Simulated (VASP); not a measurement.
# Zr7SnO16 (P-42m) in VASP: single point with PBEsol

Aim: the single point of Zr7SnO16 with PBEsol.

All numbers are computed with VASP 6.6.1; they aren't measurements. Logs are shortened: lines on timing, memory, paths and dates and some standing lists are left out, and cuts for length are marked.

## Step 1: The cell of the first run

The structure is tetragonal, space group P-42m (No. 111). The conventional cell has a = 5.077 Å, b = 5.077 Å, c = 10.356 Å, α = 90.00°, β = 90.00°, γ = 90.00°. Sn (site symmetry -42m) has 8 O at 1.98 to 2.56 Å within 2.6 Å. Within 2.7 Å of Zr (site symmetry -42m) lie 8 O at 2.06 to 2.39 Å. Within 2.7 Å of Zr (site symmetry 2) lie 8 O at 2.08 to 2.37 Å. Zr (site symmetry -42m) has 8 O at 2.19 to 2.22 Å within 2.9 Å. Within 2.8 Å of Zr (site symmetry -42m) lie 8 O at 2.10 to 2.34 Å. O (site symmetry m) has 1 Sn at 1.98 Å and 3 Zr at 2.19 to 2.37 Å and 6 O at 2.53 to 2.67 Å within 2.7 Å. Within 2.7 Å of O (site symmetry m) lie 4 Zr at 2.06 to 2.36 Å and 6 O at 2.57 to 2.59 Å. O (site symmetry m) has 3 Zr at 2.08 to 2.22 Å and 6 O at 2.53 to 2.67 Å and 1 Sn at 2.56 Å within 2.8 Å.

## Step 2: Single point, PBEsol

INCAR

```
PREC = Accurate
ENCUT = 520
EDIFF = 1E-6
ISMEAR = 0
SIGMA = 0.02
LREAL = Auto
LASPH = T
NELM = 100
ALGO = Normal
ISIF = 2
LWAVE = F
LCHARG = F
GGA = PS
NBANDS = 115
KPAR = 4
```

KPOINTS

```
Automatic mesh
0
Gamma
  4 8 8
```

POSCAR

```
Zr7SnO16
1.0
    7.3231507290      7.3231507290      0.0000000000
   -3.5898048417      3.5898048417      0.0000000000
    0.0000000000      0.0000000000      5.0767888569
Sn Zr O
1 7 16
Direct
    0.0000000000      0.5000000000      0.5000000000
    0.5000000000      0.5000000000      0.5000000000
    0.2510197317      0.0000000000      0.5000000000
    0.7489802683      0.0000000000      0.5000000000
    0.0000000000      0.0000000000      0.0000000000
    0.5000000000      0.0000000000      0.0000000000
    0.2510259867      0.5000000000      0.0000000000
    0.7489740133      0.5000000000      0.0000000000
    0.1022813011      0.2669373039      0.7330360155
    0.6011464595      0.2532000532      0.7468023957
    0.3988535405      0.7467999468      0.7468023957
    0.8977186989      0.7330626961      0.7330360155
    0.1515138872      0.7814235920      0.7814390128
    0.6481871382      0.7546167078      0.7546106084
    0.3518128618      0.2453832922      0.7546106084
    0.8484861128      0.2185764080      0.7814390128
    0.1022813011      0.7330626961      0.2669639845
    0.6011464595      0.7467999468      0.2531976043
    0.3988535405      0.2532000532      0.2531976043
    0.8977186989      0.2669373039      0.2669639845
    0.1515138872      0.2185764080      0.2185609872
    0.6481871382      0.2453832922      0.2453893916
    0.3518128618      0.7546167078      0.2453893916
    0.8484861128      0.7814235920      0.2185609872
```

Potentials or basis: VASP PAW PBE potentials, release 64 (Sn_d, Zr_sv, O).

Run with:

```sh
cat potpaw_PBE.64/Sn_d/POTCAR potpaw_PBE.64/Zr_sv/POTCAR potpaw_PBE.64/O/POTCAR > POTCAR
mpirun -np 4 vasp_std > vasp.out
```

OUTCAR:

```text
PREC = Accurate
   ENCUT = 520
   EDIFF = 1E-6
   ISMEAR = 0
   LREAL = Auto
   LASPH = T
   NELM = 100
   ISIF = 2
   GGA = PS

 ion  position               nearest neighbor table
   1  0.000  0.500  0.500-   9 1.98  12 1.98  17 1.98  20 1.98  13 2.56  16 2.56  21 2.56  24 2.56
                             5 3.59   5 3.59   5 3.59   5 3.59   3 3.63   4 3.63   3 3.63   4 3.63
   2  0.500  0.500  0.500-  10 2.06  11 2.06  18 2.06  19 2.06  14 2.39  15 2.39  22 2.39  23 2.39
                             6 3.59   6 3.59   6 3.59   6 3.59   7 3.62   8 3.62   8 3.62   7 3.62
   3  0.251  0.000  0.500-  15 2.08  23 2.08  21 2.08  13 2.08  11 2.36  19 2.36  17 2.37   9 2.37
                             7 3.59   7 3.59   7 3.59   7 3.59   2 3.62   2 3.62   6 3.62   6 3.62
   4  0.749  0.000  0.500-  14 2.08  22 2.08  16 2.08  24 2.08  10 2.36  18 2.36  12 2.37  20 2.37
                             8 3.59   8 3.59   8 3.59   8 3.59   2 3.62   2 3.62   6 3.62   6 3.62
   5  0.000  0.000  0.000-   9 2.19  12 2.19  17 2.19  20 2.19  13 2.22  16 2.22  21 2.22  24 2.22
                             1 3.59   1 3.59   1 3.59   1 3.59   3 3.63   4 3.63   4 3.63   3 3.63
   6  0.500  0.000  0.000-  10 2.10  11 2.10  18 2.10  19 2.10  14 2.34  15 2.34  22 2.34  23 2.34
                             2 3.59   2 3.59   2 3.59   2 3.59   8 3.62   7 3.62   8 3.62   7 3.62
   7  0.251  0.500  0.000-  15 2.08  23 2.08  21 2.08  13 2.08  11 2.36  19 2.36  17 2.37   9 2.37
                             3 3.59   3 3.59   3 3.59   3 3.59   6 3.62   6 3.62   2 3.62   2 3.62
   8  0.749  0.500  0.000-  14 2.08  22 2.08  16 2.08  24 2.08  10 2.36  18 2.36  12 2.37  20 2.37
                             4 3.59   4 3.59   4 3.59   4 3.59   6 3.62   6 3.62   2 3.62   2 3.62
   9  0.102  0.267  0.733-   1 1.98   5 2.19   3 2.37   7 2.37
  10  0.601  0.253  0.747-   2 2.06   6 2.10   8 2.36   4 2.36
  11  0.399  0.747  0.747-   2 2.06   6 2.10   7 2.36   3 2.36
  12  0.898  0.733  0.733-   1 1.98   5 2.19   4 2.37   8 2.37
  13  0.152  0.781  0.781-   7 2.08   3 2.08   5 2.22   1 2.56
  14  0.648  0.755  0.755-   4 2.08   8 2.08   6 2.34   2 2.39
[... 8 lines left out ...]
  23  0.352  0.755  0.245-   3 2.08   7 2.08   6 2.34   2 2.39
  24  0.848  0.781  0.219-   8 2.08   4 2.08   5 2.22   1 2.56

  LATTYP: Found a simple tetragonal cell.
 ALAT       =     5.0767506934
 C/A-ratio  =     2.0399857519

  Lattice vectors:

 A1 = (  -3.5898048417,   3.5898048417,   0.0000000000)
 A2 = (   0.0000000000,   0.0000000000,   5.0767888569)
 A3 = (   7.3231507290,   7.3231507290,   0.0000000000)

Analysis of symmetry for initial positions (statically):
=====================================================================
 Subroutine PRICEL returns:
 Original cell was already a primitive cell.

 Routine SETGRP: Setting up the symmetry group for a
 simple tetragonal supercell.

 Subroutine GETGRP returns: Found  4 space group operations
 (whereof  4 operations were pure point group operations)
 out of a pool of 16 trial point group operations.

The static configuration has the point symmetry D_2 .

Analysis of symmetry for dynamics (positions and initial velocities):
=====================================================================
 Subroutine PRICEL returns:
 Original cell was already a primitive cell.

 Routine SETGRP: Setting up the symmetry group for a
 simple tetragonal supercell.

 Subroutine GETGRP returns: Found  4 space group operations
 (whereof  4 operations were pure point group operations)
 out of a pool of 16 trial point group operations.

The dynamic configuration has the point symmetry D_2 .

 Subroutine INISYM returns: Found  4 space group operations
 (whereof  4 operations are pure point group operations),
 and found     1 'primitive' translations

----------------------------------------------------------------------------------------

                                     Primitive cell

  volume of cell :     266.9242

  direct lattice vectors                    reciprocal lattice vectors
     7.323150729  7.323150729  0.000000000     0.068276623  0.068276623  0.000000000
    -3.589804842  3.589804842  0.000000000    -0.139283338  0.139283338  0.000000000
     0.000000000  0.000000000  5.076788857     0.000000000  0.000000000  0.196974904

  length of vectors
    10.356499080  5.076750693  5.076788857     0.096557726  0.196976385  0.196974904

  position of ions in fractional coordinates (direct lattice)
     0.000000000  0.500000000  0.500000000
[... 57 lines left out ...]
 generate k-points for:    4    8    8

 Generating k-lattice:

  Cartesian coordinates                     Fractional coordinates (reciprocal lattice)
     0.017069156  0.017069156  0.000000000     0.250000000  0.000000000  0.000000000
    -0.017410417  0.017410417  0.000000000     0.000000000  0.125000000  0.000000000
     0.000000000  0.000000000  0.024621863     0.000000000  0.000000000  0.125000000

  Length of vectors
     0.024139431  0.024622048  0.024621863

  Shift w.r.t. Gamma in fractional coordinates (k-lattice)
     0.000000000  0.000000000  0.000000000

 Subroutine IBZKPT returns following result:
 ===========================================

 Found     75 irreducible k-points:

 Following reciprocal coordinates:
            Coordinates               Weight
  0.000000  0.000000  0.000000      1.000000
  0.250000  0.000000  0.000000      2.000000
  0.500000  0.000000  0.000000      1.000000
  0.000000  0.125000  0.000000      2.000000
  0.000000  0.000000  0.125000      2.000000
  0.250000  0.125000  0.000000      4.000000
[... 16 lines left out ...]
  0.000000  0.000000  0.500000      1.000000
  0.250000  0.500000  0.000000      2.000000
 [... further k-points ...]
   k-points           NKPTS =     75   k-points in BZ     NKDIM =     75   number of bands    NBANDS=    115
   number of dos      NEDOS =    301   number of ions     NIONS =     24
   total plane-waves  NPLWV = 128000
   dimension x,y,z NGX =    80 NGY =   40 NGZ =   40
   dimension x,y,z NGXF=   160 NGYF=   80 NGZF=   80
   ions per type =               1   7  16
   NGX,Y,Z   is equivalent  to a cutoff of  12.84, 13.10, 13.10 a.u.
   NGXF,Y,Z  is equivalent  to a cutoff of  25.68, 26.20, 26.20 a.u.
 SYSTEM =  unknown system
   PREC   = accura    normal or accurate (medium, high low for compatibility)
   ISTART =      0    job   : 0-new  1-cont  2-samecut
   ICHARG =      2    charge: 1-file 2-atom 10-const
   ISPIN  =      1    spin polarized calculation?
   LNONCOLLINEAR =      F non collinear calculations
   LSORBIT =      F    spin-orbit coupling
   LASPH  =      T    aspherical Exc in radial PAW
   ENCUT  =  520.0 eV  38.22 Ry    6.18 a.u.  19.26  9.44  9.44*2*pi/ulx,y,z
   NELM   =    100;   NELMIN=  2; NELMDL= -5     # of ELM steps
   EDIFF  = 0.1E-05   stopping-criterion for ELM
   LREAL  =      T    real-space projection
   EDIFFG = 0.1E-04   stopping-criterion for IOM
   NSW    =      0    number of steps for IOM
   IBRION =     -1    ionic relax: 0-MD 1-quasi-New 2-CG
   NFREE  =      0    steps in history (QN), initial steepest desc. (CG)
   ISIF   =      2    stress and relaxation
   ISYM   =      2    0-nonsym 1-usesym 2-fastsym
   POTIM  = 0.5000    time-step for ionic-motion
   TEBEG  =    0.0;   TEEND  =   0.0 temperature during run
   PSTRESS=    0.0 pullay stress
   NELECT =     194.0000    total number of electrons
   NUPDOWN=      -1.0000    fix difference up-down
   EMIN   =  10.00;   EMAX   =-10.00  energy-range for DOS
   EFERMI =   0.00;   METHOD = LEGACY
   ISMEAR =     0;   SIGMA  =   0.02  broadening in eV -4-tet -1-fermi 0-gaus
   EFERMI_NEDOS =   21; number of points for ismear=-14 and -15
   IALGO  =     38    algorithm
   IMIX   =      4    mixing-type and parameters
     AMIX     =   0.40;   BMIX     =  1.00
     AMIX_MAG =   1.60;   BMIX_MAG =  1.00
  volume/ion in A,a.u.               =      11.12        75.05
  Fermi-wavevector in a.u.,A,eV,Ry     =   1.471904  2.781495 29.477034  2.166501
  Thomas-Fermi vector in A             =   2.586983
   LORBIT       =      0    0 simple, 1 ext, 2 COOP (PROOUT), +10 PAW based schemes
   GGA     = PS    functional components
   LHFCALC =     F    Hartree Fock is set to
   AEXX    =    0.0000 exact exchange contribution
   IVDW    =     0    specifies the selected vdW correction
   LEPSILON=     F    determine dielectric tensor
   LRPA    =     F    only Hartree local field effects (RPA)
 non-spin polarized calculation
 Gauss-broadening in eV      SIGMA  =   0.02
  energy-cutoff  :      520.00
  volume of cell :      266.92
 maximum number of plane-waves:      7235
 NGX is ok and might be reduce to    80
   NGX = 39   NGY = 19   NGZ = 19

 number of electron     193.9999965 magnetization

 Free energy of the ion-electron system (eV)
  ---------------------------------------------------
  ext. energy  EPLUGINS =         0.00000000
  ---------------------------------------------------
  free energy    TOTEN  =      -229.45205636 eV

  energy without entropy =     -229.45205636  energy(sigma->0) =     -229.45205636

 E-fermi :   6.5470     XC(G=0): -11.9900

 val. band max:        6.4029948027   @ k =   0.0000   0.0000   0.0000
 cond. band min:      10.4473604839   @ k =   0.0000   0.0000   0.0000
 fundamental gap:      4.0443656813
 Fermi energy:         6.5469614275

 k-point     1 :       0.0000    0.0000    0.0000
  band No.  band energies     occupation
      1     -40.9644      2.00000
      2     -40.8900      2.00000
      3     -40.7915      2.00000
      4     -40.7897      2.00000
      5     -40.7561      2.00000
      6     -40.7560      2.00000
[... 2677 lines left out ...]
    108      11.6435      0.00000
    109      11.7074      0.00000

 [... further k-points ...]

 [bands above 109 left out]

------------------------ aborting loop because EDIFF is reached ----------------------------------------

  FORCE on cell =-STRESS in cart. coord.  units (eV):
  Direction    XX          YY          ZZ          XY          YZ          ZX
  --------------------------------------------------------------------------------------
  -------------------------------------------------------------------------------------
  Total        0.8614612      0.8614612      0.9675692     -0.1084453      0.0000000      0.0000000
  in kB        5.1708077      5.1708077      5.8077073     -0.6509289      0.0000000      0.0000000
  external PRESSURE =       5.3831075 kB  Pullay stress =       0.0000000 kB

 VOLUME and BASIS-vectors are now :
 -----------------------------------------------------------------------------
  energy-cutoff  :      520.00
  volume of cell :      266.92
      direct lattice vectors                 reciprocal lattice vectors
     7.323150729  7.323150729  0.000000000     0.068276623  0.068276623  0.000000000
    -3.589804842  3.589804842  0.000000000    -0.139283338  0.139283338  0.000000000
     0.000000000  0.000000000  5.076788857     0.000000000  0.000000000  0.196974904

 POSITION                                       TOTAL-FORCE (eV/Angst)
 -----------------------------------------------------------------------------------
     -1.79490      1.79490      2.53839        -0.000000      0.000000     -0.000000
      1.86667      5.45648      2.53839        -0.000000      0.000000     -0.000000
      1.83826      1.83826      2.53839        -0.001613     -0.001613     -0.000000
      5.48490      5.48490      2.53839         0.001613      0.001613     -0.000000
      0.00000      0.00000      0.00000        -0.000000      0.000000     -0.000000
      3.66158      3.66158      0.00000        -0.000000      0.000000     -0.000000
[... 16 lines left out ...]
     -0.13255      5.28531      1.24579         0.020718      0.017610      0.001768
      3.40843      9.01875      1.10959         0.015348      0.016423     -0.000469
 -----------------------------------------------------------------------------------
    total drift:                               -0.000002      0.000002     -0.000000

  FREE ENERGIE OF THE ION-ELECTRON SYSTEM (eV)
  ---------------------------------------------------
  free  energy   TOTEN  =      -229.4520563594 eV

  energy  without entropy=     -229.4520563594  energy(sigma->0) =     -229.45205636
```

Wall time 13 min (4 MPI ranks of Intel Xeon Platinum 8559C (Emerald Rapids), shared host); peak memory 1.3 GiB.

What came out:

| Item | Value |
| --- | --- |
| Free energy | -229.4521 eV |
| Pressure | 0.5 GPa |
| Largest force | 0.051 eV/Å |
| Band gap on the k mesh | 4.04 eV |

Forces in eV/Å, atoms in the order of the input:
```
Sn   0.000  0.000  0.000
Zr   0.000  0.000  0.000
Zr  -0.002 -0.002  0.000
Zr   0.002  0.002  0.000
Zr   0.000  0.000  0.000
Zr   0.000  0.000  0.000
Zr  -0.002 -0.002  0.000
Zr   0.002  0.002  0.000
O    0.042  0.004  0.028
O    0.024  0.013  0.008
O   -0.024 -0.013  0.008
O   -0.042 -0.004  0.028
O   -0.016 -0.015  0.000
O   -0.018 -0.021 -0.002
O    0.018  0.021 -0.002
O    0.016  0.015  0.000
O    0.004  0.042 -0.028
O    0.013  0.024 -0.008
O   -0.013 -0.024 -0.008
O   -0.004 -0.042 -0.028
O   -0.015 -0.016  0.000
O   -0.021 -0.018  0.002
O    0.021  0.018  0.002
O    0.015  0.016  0.000
```

Stress tensor (GPa, compression positive):
```
 0.52 -0.07  0.00
-0.07  0.52  0.00
 0.00  0.00  0.58
```

Caveat: the PAW data sets were made with another functional, which shifts forces and pressure a little; spin-orbit coupling is left out, which moves the levels of the heavy elements.
